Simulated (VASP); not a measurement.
Output of a VASP run:

### OSZICAR
```
       N       E                     dE             d eps       ncg     rms          rms(c)
DAV:   1     0.111448274775E+03    0.11145E+03   -0.85198E+03  1246   0.117E+03
DAV:   2    -0.563804665908E-01   -0.11150E+03   -0.10557E+03  1387   0.279E+02
DAV:   3    -0.496258175468E+01   -0.49062E+01   -0.48821E+01  1467   0.602E+01
DAV:   4    -0.500411459635E+01   -0.41533E-01   -0.41427E-01  1377   0.565E+00
DAV:   5    -0.500476110731E+01   -0.64651E-03   -0.64650E-03  1462   0.704E-01    0.926E+00
DAV:   6    -0.456272512750E+01    0.44204E+00   -0.94206E-01  1823   0.149E+01    0.719E+00
DAV:   7    -0.455770818419E+01    0.50169E-02   -0.17302E-01  1257   0.342E+00    0.346E+00
DAV:   8    -0.455591850776E+01    0.17897E-02   -0.18867E-02  1352   0.200E+00    0.270E-01
DAV:   9    -0.455552288269E+01    0.39563E-03   -0.30405E-03  1412   0.916E-01    0.880E-02
DAV:  10    -0.455555847471E+01   -0.35592E-04   -0.27897E-04  1297   0.205E-01    0.741E-02
DAV:  11    -0.455556325656E+01   -0.47819E-05   -0.21227E-05  1407   0.376E-02    0.774E-02
DAV:  12    -0.455556332417E+01   -0.67613E-07   -0.45129E-07  1367   0.531E-03
   1 F= -.28707324E+01 E0= -.28707953E+01  d E =-.287073E+01
       N       E                     dE             d eps       ncg     rms          rms(c)
DAV:   1    -0.691342385151E+01   -0.23579E+01   -0.48603E+01  1292   0.893E+01    0.109E+01
DAV:   2    -0.460028092671E+01    0.23131E+01   -0.62162E+00  1317   0.388E+01    0.336E+00
DAV:   3    -0.442378337935E+01    0.17650E+00   -0.66362E-01  1292   0.797E+00    0.288E+00
DAV:   4    -0.441452496295E+01    0.92584E-02   -0.25920E-02  1307   0.175E+00    0.147E+00
DAV:   5    -0.441203021402E+01    0.24947E-02   -0.31001E-03  1467   0.856E-01    0.719E-01
DAV:   6    -0.441206399533E+01   -0.33781E-04   -0.21659E-03  1337   0.489E-01    0.399E-02
DAV:   7    -0.441207878193E+01   -0.14787E-04   -0.12122E-04  1512   0.152E-01    0.431E-02
DAV:   8    -0.441207840977E+01    0.37216E-06   -0.12030E-05  1267   0.448E-02    0.140E-02
DAV:   9    -0.441207989528E+01   -0.14855E-05   -0.30764E-06  1443   0.242E-02    0.439E-03
DAV:  10    -0.441208010773E+01   -0.21245E-06   -0.51526E-07  1337   0.735E-03    0.304E-03
DAV:  11    -0.441208019733E+01   -0.89599E-07   -0.68318E-08   969   0.253E-03
   2 F= -.29206338E+01 E0= -.29207045E+01  d E =-.499014E-01
       N       E                     dE             d eps       ncg     rms          rms(c)
DAV:   1    -0.475083486558E+01   -0.33875E+00   -0.54012E+00  1237   0.315E+01    0.435E+00
DAV:   2    -0.452502951165E+01    0.22581E+00   -0.50910E-01  1297   0.115E+01    0.179E+00
DAV:   3    -0.449800561073E+01    0.27024E-01   -0.69418E-02  1332   0.317E+00    0.166E+00
DAV:   4    -0.449484165914E+01    0.31640E-02   -0.54201E-03  1272   0.690E-01    0.311E-01
DAV:   5    -0.449444080221E+01    0.40086E-03   -0.14138E-03  1502   0.632E-01    0.601E-02
DAV:   6    -0.449445438448E+01   -0.13582E-04   -0.18981E-04  1257   0.158E-01    0.436E-02
DAV:   7    -0.449445909435E+01   -0.47099E-05   -0.46708E-06  1427   0.179E-02    0.217E-02
DAV:   8    -0.449445855875E+01    0.53559E-06   -0.49116E-06  1317   0.356E-02    0.160E-03
DAV:   9    -0.449445880162E+01   -0.24287E-06   -0.37846E-07  1427   0.537E-03    0.230E-03
DAV:  10    -0.449445881576E+01   -0.14145E-07   -0.10255E-07   886   0.491E-03
   3 F= -.29407348E+01 E0= -.29408029E+01  d E =-.700024E-01
```

OUTCAR:
```
------------------------ aborting loop because EDIFF is reached ----------------------------------------
  FORCE on cell =-STRESS in cart. coord.  units (eV):
  Direction    XX          YY          ZZ          XY          YZ          ZX
  --------------------------------------------------------------------------------------
  Total        1.5585794      1.5585794      1.5585794      0.0000000      0.0000000     -0.0000000
  in kB       50.1562485     50.1562485     50.1562485      0.0000000      0.0000000     -0.0000000
  external PRESSURE =       0.1562485 kB  Pullay stress =      50.0000000 kB
  volume of cell :       49.79
      direct lattice vectors                 reciprocal lattice vectors
     0.000000000  2.919856383  2.919856383    -0.171241299  0.171241299  0.171241299
     2.919856383  0.000000000  2.919856383     0.171241299 -0.171241299  0.171241299
     2.919856383  2.919856383 -0.000000000     0.171241299  0.171241299 -0.171241299
  FREE ENERGIE OF THE ION-ELECTRON SYSTEM (eV)
  ---------------------------------------------------
  free  energy   TOTEN  =        -4.4944588158 eV

  energy  without entropy=       -4.4946632783  energy(sigma->0) =       -4.49452697
  enthalpy is  TOTEN    =        -2.9407347605 eV   P V=        1.5537240553

 reached required accuracy - stopping structural energy minimisation
```
(Selected blocks of OUTCAR.)

File POSCAR:
```
HgS
1
    0.0000000000     2.9997769828     2.9997769828
    2.9997769828    -0.0000000000     2.9997769828
    2.9997769828     2.9997769828     0.0000000000
Hg S
1 1
Direct
  1.0000000000   0.0000000000   1.0000000000
  0.2500000000   0.2500000000   0.2500000000
```

Problem. Write an INCAR and KPOINTS that could have produced this output.

Solution. Several could match; the one computed here: the input of the run itself, PBE GGA, plane waves, VASP's PBE PAW potentials (set 64).

File KPOINTS:
```
Regular mesh
0
Gamma
 10 10 10
```

### INCAR
```
LMAXMIX  =  6   # l cut-off of mixed one-centre charges
LASPH  =  T   # aspherical one-centre terms
EDIFFG  =  -0.01   # ionic stop
PREC  =  Accurate
LREAL  =  F   # projection in real space or not
SYSTEM  =  HgS
NELM  =  100
ISIF  =  3
IBRION  =  2
SIGMA  =  0.1   # width (eV)
ISMEAR  =  1   # Methfessel-Paxton
EDIFF  =  1E-7   # SCF stop (eV)
ENCUT  =  480   # plane-wave cut-off (eV)
LCHARG  =  F
PSTRESS  =  50   # kbar
ALGO  =  Normal
NSW  =  40   # most ionic steps
GGA  =  PE   # PBE
LWAVE  =  F
```

POTCAR, in this order: Hg S (PBE.64 set). Program: vasp_std.

Energy and stress use the plane-wave basis of the starting cell.

The compound is HgS in the zinc blende structure, metacinnabar; cinnabar is the stable form. This run relaxes it under an external pressure of 5 GPa. Symmetry was kept, so distortions that lower it aren't found.
